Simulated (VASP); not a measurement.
Write the native input for VASP 6.6.1 that does the following.

| Property | Result |
| --- | --- |
| Task | relaxation of cell and atoms |
| Functional | PBE |
| Potentials or basis | VASP PAW PBE potentials, release 64 (W_sv, S, Se) |
| Cutoff | 600 eV |
| k mesh | 12 × 12 × 1 |
| Occupations | gaussian, width 0.03 eV |
| Spin | no spin polarisation |
| Further INCAR settings | ALGO = Normal; EDIFF = 1e-07; IBRION = 2; EDIFFG = -0.005; NSW = 90; ISIF = 3 |

The structure of WSeS lies in POSCAR:

```
WSeS                                    
1.0
    3.2535428707      0.0000000000      0.0000000000
   -1.6267714353      2.8176507805      0.0000000000
    0.0000000000      0.0000000000     21.3211447300
  W               S               Se            
     1     1     1
Direct
     0.0000000000000000    0.0000000000000000    0.5027888781947494
     0.3333333300000021    0.6666666699999979    0.5748578596507181
     0.3333333300000021    0.6666666699999979    0.4223532621545326
```

The cell was built by a generator and needn't be a form met in nature.

The input as run:

INCAR

```
SYSTEM = WSeS
ALGO = Normal
EDIFF = 1E-7
EDIFFG = -0.005
ENCUT = 600
GGA = PE
IBRION = 2
ISIF = 3
ISMEAR = 0
LASPH = .TRUE.
LATTICE_CONSTRAINTS = .TRUE. .TRUE. .FALSE.
LCHARG = .FALSE.
LREAL = .FALSE.
LWAVE = .FALSE.
NELM = 80
NSW = 90
PREC = Accurate
SIGMA = 0.03
```

KPOINTS

```
k-points
0
G
  12 12 1
  0 0 0
```

Potentials or basis: VASP PAW PBE potentials, release 64 (W_sv, S, Se).

Run with:

```bash
$ cat potpaw_PBE.64/W_sv/POTCAR potpaw_PBE.64/S/POTCAR potpaw_PBE.64/Se/POTCAR > POTCAR
$ mpirun -np 1 vasp_std > vasp.out
```

Results of the run:

The energy gained by relaxing is 0.0 meV/atom, the ionic steps are 3 and the band gap on the k mesh is 1.69 eV, direct.

Caveat: spin-orbit coupling is left out, which moves the levels of the heavy elements.

Run time: 2.4 min on 1 thread of Intel(R) Xeon(R) Platinum 8488C (Sapphire Rapids), on a shared host, peak memory 0.45 GiB.
